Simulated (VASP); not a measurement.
VASP runs on SnO2 (space group Pnnm) share one base input (PBEsol GGA, plane waves, VASP's PBE PAW potentials (set 64)) and change the settings named in each case.

### POSCAR
```
SnO2
1
    4.7913520000     0.0000000000     0.0000000000
    0.0000000000     4.8699870000     0.0000000000
    0.0000000000     0.0000000000     3.2431690000
Sn O
2 4
Direct
  0.5000000000   0.5000000000   0.5000000000
  0.0000000000   0.0000000000   0.0000000000
  0.2918500000   0.3210400000   0.0000000000
  0.7081500000   0.6789600000   0.0000000000
  0.7918500000   0.1789600000   0.5000000000
  0.2081500000   0.8210400000   0.5000000000
```

File KPOINTS:
```
Automatic mesh
0
Gamma
5 5 7
0 0 0
```

**INCAR**
```
ALGO = Normal
EDIFF = 1E-6
ENCUT = 400
GGA = PS
ISIF = 2
ISMEAR = 0
LASPH = T
LCHARG = F
LMAXMIX = 4
LREAL = F
LWAVE = F
NELM = 100
PREC = Accurate
SIGMA = 0.01
SYSTEM = SnO2
```

POTCAR, in this order: Sn_d O (PBE.64 set). Program: vasp_std.

| change | E(σ→0) (eV/atom) | pressure (GPa) | largest force (eV/Å) |
|---|---|---|---|
| base run | -6.6122 | -11.52 | 0.109 |
| GGA removed, POTCAR Sn_d O (LDA.64 set) | -7.0329 | … | … |
| GGA_COMPAT = .FALSE., LNONCOLLINEAR = .TRUE., LSORBIT = .TRUE., MAGMOM = 0.0 0.0 0.0 0.0 0.0 0.0 0.0 0.0 0.0 0.0 0.0 0.0 0.0 0.0 0.0 0.0 0.0 0.0, program vasp_ncl | -6.6245 | -11.59 | 0.109 |
| KPOINTS 2×2×3 Γ-centred mesh | -6.5951 | -11.59 | 0.085 |

Q: Some entries are withheld; supply them.

A: 
- GGA removed, POTCAR Sn_d O (LDA.64 set), pressure (GPa): -15.93
- GGA removed, POTCAR Sn_d O (LDA.64 set), largest force (eV/Å): 0.154

Energies of different potentials or functionals have different zeros.  Unless said otherwise, spin-orbit coupling is left out, though it shifts the bands of the heavy elements here. At 400 eV the pressure can carry a Pulay error.

Left out are runs that ran out of time, are held back, or changed the cell or the kind of run, fixed moments of cells without a moment, rows past the twelfth, gaps on odd meshes, pressures of charged cells and columns that move by less than the noise.

The structure comes from a computed database's SnO2 entry (Pnnm); how it stands against other phases isn't given here. The cell was not relaxed at this level, forces remain on its atoms, its lattice was scaled by up to 2.5 %.
